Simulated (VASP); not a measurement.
BP (zinc blende) is relaxed at rising pressure, each step from the one before. Symmetry mostly holds the structure type, and other phases were not tried. The mesh follows the cell, and a change of mesh leaves a small step in the series.

Space group F-43m (No. 216); a = 4.521 Å, b = 4.521 Å, c = 4.521 Å, α = 90.00°, β = 90.00°, γ = 90.00°

```json
[
 {"atom": "B", "site": "4a", "symmetry": "-43m", "x": "0.0000", "y": "0.0000", "z": "0.0000"},
 {"atom": "P", "site": "4d", "symmetry": "-43m", "x": "0.7500", "y": "0.7500", "z": "0.7500"}
]
```
(The calculation used a cell of 2 atoms; values per cell refer to that cell.)

Computed with PBEsol GGA, VASP's PBE PAW potentials (set 64) (plane waves; VASP). Run with 620 eV cut-off, 10×10×10 Γ-centred mesh, Gaussian smearing of 0.050 eV, potentials B P.

```
P (GPa)  V (Å³/atom)  H − H(0) (eV/atom)  space group    k-mesh
-------  -----------  ------------------  -----------  --------
0              11.55               0.000        F-43m  10×10×10
5         (withheld)          (withheld)        F-43m  10×10×10
10             10.95               0.702        F-43m  10×10×10
20             10.48               1.370        F-43m  10×10×10
30             10.08               2.011        F-43m  10×10×10
45        (withheld)          (withheld)        F-43m  11×11×11
```

Question: Complete the blanks.

Answer: 
- 45, V (Å³/atom): 9.58
- 45, H − H(0) (eV/atom): 2.929
- 5, V (Å³/atom): 11.23
- 5, H − H(0) (eV/atom): 0.356

Pressures at which the relaxation failed are left out.

The compound is BP in the zinc blende structure.
